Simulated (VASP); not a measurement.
Calculation: PBEsol GGA, VASP's PBE PAW potentials (set 64) (plane waves; VASP).

VASP input:

INCAR:
```
# general
SYSTEM =Mg3Sb2
PREC   =Accurate
ENCUT  =500
LREAL  =.FALSE.
LASPH  =.TRUE.

# electronic loop
EDIFF  =1E-6
NELM   =100
ALGO   =Normal
LMAXMIX=4

# smearing
ISMEAR =1
SIGMA  =0.1

# functional
GGA    =PS

# ions
IBRION =2
NSW    =40
ISIF   =3
EDIFFG =-0.02
PSTRESS=200

# output
LWAVE  =.FALSE.
LCHARG =.FALSE.
```

### KPOINTS
```
Automatic mesh
0
gamma
 9 9 5
0 0 0
```

**POSCAR**
```
Mg3Sb2
1.0
  2.0963108420  -3.6309173847   0.0000000000
  2.0963108420   3.6309173847   0.0000000000
  0.0000000000   0.0000000000   6.5443365063
Mg Sb
3 2
Cart
  0.0000000000   0.0000000000   0.0000000000
  2.0963108420   1.2103082155   4.1231245399
  2.0963108420  -1.2103082155   2.4212119664
  2.0963108420   1.2103082155   1.3915871951
  2.0963108420  -1.2103082155   5.1527493112
```

POTCAR, in this order: Mg Sb (PBE.64 set). Program: vasp_std.

What VASP printed:

OUTCAR:
```
 ion  position               nearest neighbor table
   1  0.000  0.000  0.000-   4 2.79   5 2.79   5 2.79   4 2.79   5 2.79   4 2.79   2 3.42   3 3.42
                             3 3.42   2 3.42   2 3.42   3 3.42
   2  0.333  0.667  0.630-   5 2.63   5 2.63   5 2.63   4 2.73   3 2.96   3 2.96   3 2.96   1 3.42
                             1 3.42   1 3.42
   3  0.667  0.333  0.370-   4 2.63   4 2.63   4 2.63   5 2.73   2 2.96   2 2.96   2 2.96   1 3.42
                             1 3.42   1 3.42
   4  0.333  0.667  0.213-   3 2.63   3 2.63   3 2.63   2 2.73   1 2.79   1 2.79   1 2.79   5 3.69
                             5 3.69   5 3.69
   5  0.667  0.333  0.787-   2 2.63   2 2.63   2 2.63   3 2.73   1 2.79   1 2.79   1 2.79   4 3.69
                             4 3.69   4 3.69
  LATTYP: Found a hexagonal cell.
 ALAT       =     4.1926221152
 C/A-ratio  =     1.5609173273
 Subroutine PRICEL returns:
 Original cell was already a primitive cell.
 Subroutine GETGRP returns: Found 12 space group operations
The static configuration has the point symmetry D_3d.
The dynamic configuration has the point symmetry D_3d.
 Subroutine INISYM returns: Found 12 space group operations
 Subroutine IBZKPT returns following result:
 Found     50 irreducible k-points:

 Following reciprocal coordinates:
            Coordinates               Weight
  0.000000  0.000000  0.000000      1.000000
  0.111111  0.000000  0.000000      6.000000
  0.222222  0.000000  0.000000      6.000000
  0.333333  0.000000  0.000000      6.000000
  0.444444  0.000000  0.000000      6.000000
  0.111111  0.111111  0.000000      6.000000
  0.222222  0.111111  0.000000     12.000000
  0.333333  0.111111  0.000000     12.000000
  0.444444  0.111111  0.000000      6.000000
  0.222222  0.222222  0.000000      6.000000
  0.333333  0.222222  0.000000     12.000000
  0.333333  0.333333  0.000000      2.000000
  0.000000  0.000000  0.200000      2.000000
  0.111111  0.000000  0.200000      6.000000
  0.000000  0.111111  0.200000      6.000000
  0.222222  0.000000  0.200000      6.000000
  0.000000  0.222222  0.200000      6.000000
  0.333333  0.000000  0.200000      6.000000
  0.000000  0.333333  0.200000      6.000000
  0.444444  0.000000  0.200000      6.000000
  0.000000  0.444444  0.200000      6.000000
  0.111111  0.111111  0.200000     12.000000
  0.222222  0.111111  0.200000     12.000000
 -0.111111  0.333333  0.200000     12.000000
  0.333333  0.111111  0.200000     12.000000
 -0.111111  0.444444  0.200000     12.000000
  0.444444  0.111111  0.200000     12.000000
  0.222222  0.222222  0.200000     12.000000
  0.333333  0.222222  0.200000     12.000000
 -0.222222 -0.444444  0.200000     12.000000
  0.333333  0.333333  0.200000      4.000000
  0.000000  0.000000  0.400000      2.000000
  0.111111  0.000000  0.400000      6.000000
  0.000000  0.111111  0.400000      6.000000
  0.222222  0.000000  0.400000      6.000000
  0.000000  0.222222  0.400000      6.000000
  0.333333  0.000000  0.400000      6.000000
  0.000000  0.333333  0.400000      6.000000
  0.444444  0.000000  0.400000      6.000000
  0.000000  0.444444  0.400000      6.000000
   k-points           NKPTS =     50   k-points in BZ     NKDIM =     50   number of bands    NBANDS=     12
   number of dos      NEDOS =    301   number of ions     NIONS =      5
   total plane-waves  NPLWV =  49152
   dimension x,y,z NGX =    32 NGY =   32 NGZ =   48
   dimension x,y,z NGXF=    64 NGYF=   64 NGZF=   96
   ions per type =               3   2
   PREC   = accura    normal or accurate (medium, high low for compatibility)
   ISTART =      0    job   : 0-new  1-cont  2-samecut
   ICHARG =      2    charge: 1-file 2-atom 10-const
   ISPIN  =      1    spin polarized calculation?
...
```

OSZICAR:
```
       N       E                     dE             d eps       ncg     rms          rms(c)
DAV:   1     0.565517565749E+02    0.56552E+02   -0.54077E+03  1200   0.101E+03
DAV:   2    -0.104918267219E+02   -0.67044E+02   -0.61841E+02  1480   0.152E+02
DAV:   3    -0.150870902575E+02   -0.45953E+01   -0.43209E+01  1580   0.403E+01
DAV:   4    -0.151895734874E+02   -0.10248E+00   -0.10216E+00  1420   0.575E+00
DAV:   5    -0.151907736153E+02   -0.12001E-02   -0.12000E-02  1452   0.813E-01    0.511E+00
DAV:   6    -0.147821392643E+02    0.40863E+00   -0.46256E-01  1280   0.338E+00    0.333E+00
DAV:   7    -0.146745567297E+02    0.10758E+00   -0.37649E-01  1360   0.312E+00    0.114E+00
DAV:   8    -0.146713172080E+02    0.32395E-02   -0.13551E-02  1376   0.803E-01    0.102E-01
DAV:   9    -0.146711397734E+02    0.17743E-03   -0.11241E-03  1388   0.216E-01    0.212E-02
DAV:  10    -0.146711428323E+02   -0.30589E-05   -0.74175E-05  1484   0.585E-02    0.824E-03
DAV:  11    -0.146711420360E+02    0.79631E-06   -0.59115E-06  1360   0.158E-02
   1 F= -.22349597E+01 E0= -.22350034E+01  d E =-.223496E+01
       N       E                     dE             d eps       ncg     rms          rms(c)
DAV:   1    -0.147333423294E+02   -0.62199E-01   -0.12345E-02  1304   0.636E-01    0.977E-02
DAV:   2    -0.147329002203E+02    0.44211E-03   -0.70266E-04  1332   0.169E-01    0.583E-02
DAV:   3    -0.147327656111E+02    0.13461E-03   -0.43312E-04  1316   0.102E-01    0.147E-02
DAV:   4    -0.147327623731E+02    0.32380E-05   -0.99584E-06  1364   0.240E-02    0.136E-02
DAV:   5    -0.147327585495E+02    0.38236E-05   -0.82944E-07   720   0.700E-03    0.116E-03
DAV:   6    -0.147327584757E+02    0.73795E-07   -0.33090E-07   616   0.398E-03
   2 F= -.22351334E+01 E0= -.22351926E+01  d E =-.173642E-03
       N       E                     dE             d eps       ncg     rms          rms(c)
DAV:   1    -0.147073986737E+02    0.25360E-01   -0.21424E-03  1312   0.265E-01    0.407E-02
DAV:   2    -0.147073236209E+02    0.75053E-04   -0.12199E-04  1332   0.702E-02    0.241E-02
DAV:   3    -0.147073036989E+02    0.19922E-04   -0.73373E-05  1316   0.419E-02    0.608E-03
DAV:   4    -0.147073036375E+02    0.61379E-07   -0.16052E-06  1024   0.984E-03
   3 F= -.22353076E+01 E0= -.22353606E+01  d E =-.347885E-03
       N       E                     dE             d eps       ncg     rms          rms(c)
DAV:   1    -0.147032876970E+02    0.40160E-02   -0.98810E-04  1228   0.233E-01    0.943E-03
DAV:   2    -0.147032901387E+02   -0.24417E-05   -0.53377E-05  1472   0.528E-02    0.539E-03
DAV:   3    -0.147032897709E+02    0.36779E-06   -0.22103E-06   952   0.103E-02
   4 F= -.22354909E+01 E0= -.22355654E+01  d E =-.183220E-03
       N       E                     dE             d eps       ncg     rms          rms(c)
DAV:   1    -0.146980262288E+02    0.52639E-02   -0.16003E-03  1228   0.297E-01    0.124E-02
DAV:   2    -0.146980297238E+02   -0.34950E-05   -0.85743E-05  1480   0.670E-02    0.694E-03
DAV:   3    -0.146980289956E+02    0.72822E-06   -0.42956E-06  1312   0.135E-02
   5 F= -.22355736E+01 E0= -.22356748E+01  d E =-.265943E-03
       N       E                     dE             d eps       ncg     rms          rms(c)
DAV:   1    -0.146991393782E+02   -0.11097E-02   -0.22126E-03  1420   0.296E-01    0.272E-02
DAV:   2    -0.146990979226E+02    0.41456E-04   -0.11320E-04  1440   0.754E-02    0.151E-02
DAV:   3    -0.146990818338E+02    0.16089E-04   -0.37727E-05  1488   0.353E-02    0.353E-03
DAV:   4    -0.146990814816E+02    0.35221E-06   -0.43868E-06  1276   0.137E-02
   6 F= -.22357058E+01 E0= -.22358463E+01  d E =-.132208E-03
```

File OUTCAR:
```
------------------------ aborting loop because EDIFF is reached ----------------------------------------
  FORCE on cell =-STRESS in cart. coord.  units (eV):
  Direction    XX          YY          ZZ          XY          YZ          ZX
  --------------------------------------------------------------------------------------
  Total       12.4478995     12.4479080     12.5181679      0.0000000      0.0000000      0.0000000
  in kB      199.7516525    199.7517895    200.8792519      0.0000000      0.0000000      0.0000000
  external PRESSURE =       0.1275646 kB  Pullay stress =     200.0000000 kB
  volume of cell :       99.84
      direct lattice vectors                 reciprocal lattice vectors
     2.096252925 -3.630817816 -0.000000000     0.238520836 -0.137710022  0.000000000
     2.096252925  3.630817816  0.000000000     0.238520836  0.137710022 -0.000000000
    -0.000000000  0.000000000  6.559007663     0.000000000 -0.000000000  0.152462087
 POSITION                                       TOTAL-FORCE (eV/Angst)
 -----------------------------------------------------------------------------------
      2.09625     -3.63082     -0.00000        -0.000000      0.000000      0.000000
      2.09625      1.21028      4.12343        -0.000000      0.000000      0.001441
      2.09625     -1.21028      2.43558        -0.000000      0.000000     -0.001441
      2.09625      1.21028      1.39608         0.000000     -0.000000     -0.010096
      2.09625     -1.21028      5.16293        -0.000000      0.000000      0.010096
 -----------------------------------------------------------------------------------
    total drift:                               -0.000000     -0.000000     -0.000000
  FREE ENERGIE OF THE ION-ELECTRON SYSTEM (eV)
  ---------------------------------------------------
  free  energy   TOTEN  =       -14.6990814816 eV

  energy  without entropy=      -14.6995031436  energy(sigma->0) =      -14.69922204
  enthalpy is  TOTEN    =        -2.2357057840 eV   P V=       12.4633756976

 reached required accuracy - stopping structural energy minimisation
```
(Selected blocks of OUTCAR.)

### CONTCAR
```
Mg3Sb2
   1.00000000000000
     2.0962529246911328   -3.6308178164886886   -0.0000000000000000
     2.0962529246911328    3.6308178164886886    0.0000000000000000
    -0.0000000000000000    0.0000000000000000    6.5590076631301812
  Mg              Sb
     3     2
Direct
     1.0000000000000000    0.0000000000000000    0.0000000000000000
     0.3333330000000032    0.6666669999999968    0.6286669369193442
     0.6666669999999968    0.3333330000000032    0.3713330630806559
     0.3333330000000032    0.6666669999999968    0.2128488353989989
     0.6666669999999968    0.3333330000000032    0.7871511646010012
```

File OUTCAR:
```
 val. band max:        7.0145435384   @ k =   0.1111   0.0000   0.0000

 cond. band min:       7.1526600788   @ k =   0.4444   0.0000   0.0000


 Fermi energy:         7.0717906254

 k-point     1 :       0.0000    0.0000    0.0000
  band No.  band energies     occupation
      1      -5.0525      2.00000
      2      -2.9392      2.00000
      3       0.6465      2.00000
      4       5.4479      2.00000
      5       5.4479      2.00000
      6       6.4707      2.00000
      7       6.4707      2.00000
      8       7.2244     -0.05291
      9       8.5400     -0.00000
     10       9.5456      0.00000
     11      10.1562      0.00000
     12      10.1562      0.00000

 k-point     2 :       0.1111    0.0000    0.0000
  band No.  band energies     occupation
      1      -4.9328      2.00000
      2      -2.8631      2.00000
      3       0.7775      2.00000
      4       4.4781      2.00000
      5       5.1076      2.00000
      6       5.7658      2.00000
      7       6.5212      2.00000
      8       7.0145      1.81456
      9       9.0335     -0.00000
     10       9.7968      0.00000
     11      10.1575      0.00000
     12      10.3323      0.00000

 k-point     3 :       0.2222    0.0000    0.0000
  band No.  band energies     occupation
      1      -4.5839      2.00000
      2      -2.6703      2.00000
      3       1.1609      2.00000
      4       2.9637      2.00000
      5       4.4760      2.00000
      6       4.5490      2.00000
      7       6.3239      2.00000
      8       6.3609      2.00000
      9       8.2237     -0.00000
     10       9.8635      0.00000
     11      10.0860      0.00000
     12      10.3202      0.00000

 k-point     4 :       0.3333    0.0000    0.0000
  band No.  band energies     occupation
      1      -4.0490      2.00000
      2      -2.4976      2.00000
      3       1.6644      2.00000
      4       1.8413      2.00000
      5       3.2718      2.00000
      6       4.1054      2.00000
...
```

Unless said otherwise, spin-orbit coupling is left out, though it shifts the bands of the heavy elements here.

The compound is Mg3Sb2 in the a-la2o3 structure. This run relaxes it under an external pressure of 20 GPa. Symmetry was kept, so distortions that lower it aren't found.
